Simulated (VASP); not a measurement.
# LiMg (Pm-3m) in VASP: notebook, part 2 of 2

VASP 6.6.1.

## 3. Single point, r2SCAN

This run uses another cell than the first one, of 11.68 Å³/atom.

Contents of POSCAR:

```
LiMg
1.0
    2.8585939850      0.0000000000      0.0000000000
    0.0000000000      2.8585939850      0.0000000000
    0.0000000000      0.0000000000      2.8585939850
Li Mg
1 1
Direct
    0.0000000000      0.0000000000      0.0000000000
    0.5000000000      0.5000000000      0.5000000000
```

Contents of INCAR.step1:

```
SYSTEM = LiMg
ALGO = Normal
EDIFF = 1E-4
ENCUT = 520
GGA = PE
ISMEAR = -1
LASPH = .True.
LCHARG = .False.
LREAL = .False.
LWAVE = .True.
NBANDS = 10
NELM = 100
PREC = Accurate
SIGMA = 0.05
```

Contents of INCAR.step2:

```
SYSTEM = LiMg
ALGO = Normal
EDIFF = 1E-7
ENCUT = 520
ISIF = 2
ISMEAR = -1
ISTART = 1
LASPH = .True.
LCHARG = .True.
LELF = .True.
LMIXTAU = .True.
LREAL = .False.
LVHAR = .True.
LWAVE = .False.
METAGGA = R2SCAN
NBANDS = 10
NELM = 100
PREC = Accurate
SIGMA = 0.05
```

Contents of KPOINTS:

```
k-points
0
Gamma
  12 12 12
  0 0 0
```

Potentials or basis: VASP PAW PBE potentials, release 64 (Li_sv, Mg).

The run is started by

```sh
$ cat potpaw_PBE.64/Li_sv/POTCAR potpaw_PBE.64/Mg/POTCAR > POTCAR
$ cp INCAR.step1 INCAR
$ mpirun -np 1 vasp_std > vasp.out
$ cp INCAR.step2 INCAR
$ mpirun -np 1 vasp_std > vasp.out
```

OUTCAR:

```text
SYSTEM = LiMg
   EDIFF = 1E-7
   ENCUT = 520
   ISIF = 2
   ISMEAR = -1
   ISTART = 1
   LASPH = .True.
   LREAL = .False.
   METAGGA = R2SCAN
   NELM = 100
   PREC = Accurate

 ion  position               nearest neighbor table
   1  0.000  0.000  0.000-   2 2.48   2 2.48   2 2.48   2 2.48   2 2.48   2 2.48   2 2.48   2 2.48

   2  0.500  0.500  0.500-   1 2.48   1 2.48   1 2.48   1 2.48   1 2.48   1 2.48   1 2.48   1 2.48

  LATTYP: Found a simple cubic cell.
 ALAT       =     2.8585939850

  Lattice vectors:

 A1 = (   2.8585939850,   0.0000000000,   0.0000000000)
 A2 = (   0.0000000000,   2.8585939850,   0.0000000000)
 A3 = (   0.0000000000,   0.0000000000,   2.8585939850)

Analysis of symmetry for initial positions (statically):
=====================================================================
 Subroutine PRICEL returns:
 Original cell was already a primitive cell.

 Routine SETGRP: Setting up the symmetry group for a
 simple cubic supercell.

 Subroutine GETGRP returns: Found 48 space group operations
 (whereof 48 operations were pure point group operations)
 out of a pool of 48 trial point group operations.

The static configuration has the point symmetry O_h .

Analysis of symmetry for dynamics (positions and initial velocities):
=====================================================================
 Subroutine PRICEL returns:
 Original cell was already a primitive cell.

 Routine SETGRP: Setting up the symmetry group for a
 simple cubic supercell.

 Subroutine GETGRP returns: Found 48 space group operations
 (whereof 48 operations were pure point group operations)
 out of a pool of 48 trial point group operations.

The dynamic configuration has the point symmetry O_h .

 Subroutine INISYM returns: Found 48 space group operations
 (whereof 48 operations are pure point group operations),
 and found     1 'primitive' translations

----------------------------------------------------------------------------------------
[... 118 lines left out ...]
   METAGGA = R2SCAN    functional components
   LHFCALC =     F    Hartree Fock is set to
   AEXX    =    0.0000 exact exchange contribution
   IVDW    =     0    specifies the selected vdW correction
   LEPSILON=     F    determine dielectric tensor
   LRPA    =     F    only Hartree local field effects (RPA)
 non-spin polarized calculation
  energy-cutoff  :      520.00
  volume of cell :       23.36
 maximum number of plane-waves:       647
 NGX is ok and might be reduce to    24
   NGX = 11   NGY = 11   NGZ = 11

 number of electron       4.9999991 magnetization

 Free energy of the ion-electron system (eV)
  ---------------------------------------------------
  ext. energy  EPLUGINS =         0.00000000
  ---------------------------------------------------
  free energy    TOTEN  =        -5.26566732 eV

  energy without entropy =       -5.25969681  energy(sigma->0) =       -5.26268207

 E-fermi :   4.6315     XC(G=0): -10.4298

 val. band max:        4.5872475693   @ k =   0.3333   0.3333   0.0000
 cond. band min:       4.6506384270   @ k =   0.3333   0.1667   0.0833
 fundamental gap:      0.0633908577
 Fermi energy:         4.6314744483

 k-point     1 :       0.0000    0.0000    0.0000
  band No.  band energies     occupation
      1     -42.6675      2.00000
      2      -2.8077      2.00000
      3      12.2310      0.00000
      4      12.2310      0.00000
      5      12.6909      0.00000
      6      12.6909      0.00000
      7      12.6909      0.00000
      8      27.1392      0.00000
      9      28.5740      0.00000
     10      28.5740      0.00000
[... 287 lines left out ...]
 k-point    24 :       0.4167    0.3333    0.0000
  band No.  band energies     occupation
      1     -42.6372      2.00000
      2       1.4597      2.00000
      3       3.8207      2.00000
      4       8.2666      0.00000
      5      10.5372      0.00000
      6      17.0085      0.00000
      7      20.7018      0.00000
      8      21.0608      0.00000
      9      23.0165      0.00000
     10      23.5403      0.00000

 [... further k-points ...]

------------------------ aborting loop because EDIFF is reached ----------------------------------------

  FORCE on cell =-STRESS in cart. coord.  units (eV):
  Direction    XX          YY          ZZ          XY          YZ          ZX
  --------------------------------------------------------------------------------------
  -------------------------------------------------------------------------------------
  Total        5.9216966      5.9216966      5.9216966     -0.0000000      0.0000000      0.0000000
  in kB      406.1620194    406.1620194    406.1620194     -0.0000000      0.0000000      0.0000000
  external PRESSURE =     406.1620194 kB  Pullay stress =       0.0000000 kB

 VOLUME and BASIS-vectors are now :
 -----------------------------------------------------------------------------
  energy-cutoff  :      520.00
  volume of cell :       23.36
      direct lattice vectors                 reciprocal lattice vectors
     2.858593985  0.000000000  0.000000000     0.349822327  0.000000000  0.000000000
     0.000000000  2.858593985  0.000000000     0.000000000  0.349822327  0.000000000
     0.000000000  0.000000000  2.858593985     0.000000000  0.000000000  0.349822327

 POSITION                                       TOTAL-FORCE (eV/Angst)
 -----------------------------------------------------------------------------------
      0.00000      0.00000      0.00000         0.000000      0.000000      0.000000
      1.42930      1.42930      1.42930         0.000000      0.000000      0.000000
 -----------------------------------------------------------------------------------
    total drift:                               -0.000000      0.000000      0.000000

  FREE ENERGIE OF THE ION-ELECTRON SYSTEM (eV)
  ---------------------------------------------------
  free  energy   TOTEN  =        -5.2656673233 eV

  energy  without entropy=       -5.2596968095  energy(sigma->0) =       -5.26268207
```

OUTCAR.step1:

```text
SYSTEM = LiMg
   EDIFF = 1E-4
   ENCUT = 520
   GGA = PE
   ISMEAR = -1
   LASPH = .True.
   LREAL = .False.
[... 533 lines left out ...]
      0.00000      0.00000      0.00000         0.000000      0.000000      0.000000
      1.42930      1.42930      1.42930         0.000000      0.000000      0.000000
 -----------------------------------------------------------------------------------
    total drift:                                0.000000      0.000000      0.000000

  FREE ENERGIE OF THE ION-ELECTRON SYSTEM (eV)
  ---------------------------------------------------
  free  energy   TOTEN  =        -2.1812514333 eV

  energy  without entropy=       -2.1750188318  energy(sigma->0) =       -2.17813513
```

OSZICAR.step1:

```text
N       E                     dE             d eps       ncg     rms          rms(c)
DAV:   1     0.497458227531E+01    0.49746E+01   -0.14487E+03  1696   0.394E+02
DAV:   2    -0.199742154055E+01   -0.69720E+01   -0.67262E+01  2248   0.681E+01
DAV:   3    -0.220995225155E+01   -0.21253E+00   -0.21021E+00  2130   0.815E+00
DAV:   4    -0.221578533420E+01   -0.58331E-02   -0.58265E-02  2204   0.114E+00
DAV:   5    -0.221588437886E+01   -0.99045E-04   -0.99043E-04  2196   0.116E-01    0.122E+00
DAV:   6    -0.219564661804E+01    0.20238E-01   -0.31793E-03  2036   0.334E-01    0.766E-01
DAV:   7    -0.218123363720E+01    0.14413E-01   -0.13784E-02  1750   0.773E-01    0.388E-02
DAV:   8    -0.218125143331E+01   -0.17796E-04   -0.18450E-04  2132   0.996E-02
   1 F= -.21812514E+01 E0= -.21781351E+01  d E =-.623260E-02
```

Wall time 2.1 min (1 thread of AMD EPYC 7R43 (Zen 3), shared host); peak memory 0.12 GiB.

What came out:

- Free energy: -5.2657 eV
- Band gap on the k mesh: zero (an odd number of electrons rules out a gap without spin polarisation)

Caveat: the cutoff is under 1.25 times the usual one of these potentials, so pressure, stress and relaxed cells hold a basis-set (Pulay) error; the PAW data sets were made with another functional, which shifts forces and pressure a little.

## 4. Single point, r2SCAN

This run uses another cell than the first one, of 13.89 Å³/atom.

Contents of POSCAR:

```
LiMg
1.0
    3.0284158707      0.0000000000      0.0000000000
    0.0000000000      3.0284158707      0.0000000000
    0.0000000000      0.0000000000      3.0284158707
Li Mg
1 1
Direct
    0.0000000000      0.0000000000      0.0000000000
    0.5000000000      0.5000000000      0.5000000000
```

Contents of INCAR.step1:

```
ALGO     = Normal         # electronic algorithm
EDIFF    = 1E-4           # SCF threshold, eV
ENCUT    = 520            # plane-wave cutoff, eV
GGA      = PE             # functional
ISMEAR   = -1             # smearing method
LASPH    = True           # aspherical terms in the spheres
LCHARG   = False          # write CHGCAR
LREAL    = False          # projectors in reciprocal space
LWAVE    = True           # write WAVECAR
NBANDS   = 10             # bands
NELM     = 100            # most SCF steps
PREC     = Accurate       # precision mode
SIGMA    = 0.05           # smearing width, eV
```

Contents of INCAR.step2:

```
ALGO     = Normal         # electronic algorithm
EDIFF    = 1E-7           # SCF threshold, eV
ENCUT    = 520            # plane-wave cutoff, eV
ISIF     = 2              # what is computed and relaxed
ISMEAR   = -1             # smearing method
ISTART   = 1            
LASPH    = True           # aspherical terms in the spheres
LCHARG   = False          # write CHGCAR
LMIXTAU  = True         
LREAL    = False          # projectors in reciprocal space
LWAVE    = False          # write WAVECAR
METAGGA  = R2SCAN         # meta-GGA
NBANDS   = 10             # bands
NELM     = 100            # most SCF steps
PREC     = Accurate       # precision mode
SIGMA    = 0.05           # smearing width, eV
```

Contents of KPOINTS:

```
k-points
0
Gamma
  12 12 12
```

The run is started by

```sh
$ cat potpaw_PBE.64/Li_sv/POTCAR potpaw_PBE.64/Mg/POTCAR > POTCAR
$ cp INCAR.step1 INCAR
$ mpirun -np 1 vasp_std > vasp.out
$ cp INCAR.step2 INCAR
$ mpirun -np 1 vasp_std > vasp.out
```

It took 2.4 min on 1 thread of AMD EPYC 7R43 (Zen 3), shared host; peak memory 0.12 GiB.

It converged, with:

| Property | Result |
| --- | --- |
| Free energy | -6.0626 eV |
| Band gap on the k mesh | zero (an odd number of electrons rules out a gap without spin polarisation) |

Levels at points of the mesh, in eV from the Fermi level:
| k point | band 1 | band 2 | band 3 | band 4 | band 5 | band 6 | band 7 |
| --- | --- | --- | --- | --- | --- | --- | --- |
| (0.00, 0.00, 0.00) | -47.31 | -6.95 | 7.15 | 7.15 | 7.17 | 7.17 | 7.17 |
| (0.50, 0.00, 0.00) | -47.30 | -4.11 | -2.40 | 9.91 | 9.91 | 10.46 | 12.40 |
| (0.50, 0.50, 0.00) | -47.29 | -0.88 | -0.88 | 1.48 | 3.06 | 13.72 | 14.69 |
| (0.50, 0.50, 0.50) | -47.29 | 2.57 | 2.57 | 2.57 | 3.77 | 3.77 | 3.77 |

Caveat: the cutoff is under 1.25 times the usual one of these potentials, so pressure, stress and relaxed cells hold a basis-set (Pulay) error; the PAW data sets were made with another functional, which shifts forces and pressure a little.

## 5. Overview

| cell | gap on the mesh (eV) |
| --- | --- |
| a = 2.750 Å, 2 atoms | none |
| a = 2.859 Å, 2 atoms | none |
| a = 3.028 Å, 2 atoms | none |

Alike in all rows: task single point; level r2SCAN; potentials or basis VASP PAW PBE potentials, release 64 (Li_sv, Mg); no spin polarisation; k mesh 12 × 12 × 12; cutoff (eV) 520; smearing fermi-dirac 0.05 eV.

Caveats: the cutoff is under 1.25 times the usual one of these potentials, so pressure, stress and relaxed cells hold a basis-set (Pulay) error; the PAW data sets were made with another functional, which shifts forces and pressure a little.

Absolute energies hang on the potentials; compare differences alone.
